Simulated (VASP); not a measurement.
Method: PBEsol GGA, VASP's PBE PAW potentials (set 64) (plane waves; VASP 6.6.1). For the alloy's cell: Settings: 520 eV cut-off, 7×7×13 Γ-centred mesh, tetrahedra with Blöchl corrections, potentials V_sv N Hf_pv.

| end member | E (eV/atom) | V (Å³/atom) | gap (eV) |
|---|---|---|---|
| HfN (rock salt) | -11.4965 | 11.32 | 0.00 |
| VN (rock salt) | -10.2810 | 8.46 | 0.00 |

An ordered cell with a fraction 0.25 of the second end member relaxes to

Space group Cmmm (No. 65); a = 6.1967 Å, b = 8.8102 Å, c = 3.1392 Å, α = β = γ = 90.00°

```csv
atom,site,symmetry,x,y,z
V,2a,mmm,0.0000,0.0000,0.0000
N,4i,m2m,0.0000,0.2491,0.0000
N,4h,2mm,0.2542,0.5000,0.5000
Hf,4f,..2/m,0.2500,0.2500,0.5000
Hf,2b,mmm,0.0000,0.5000,0.0000
```
(The calculation used a cell of 8 atoms; values per cell refer to that cell.)

Unless said otherwise, spin-orbit coupling is left out, though it shifts the bands of the heavy elements here.

Estimate the mixing energy, the deviation from a linear volume and the gap.

Its energy is -11.1593 eV/atom, so the mixing energy is 33 meV/atom. The volume of 10.71 Å³/atom lies +1.0 % from the linear mean. The cell is without a gap at this level.
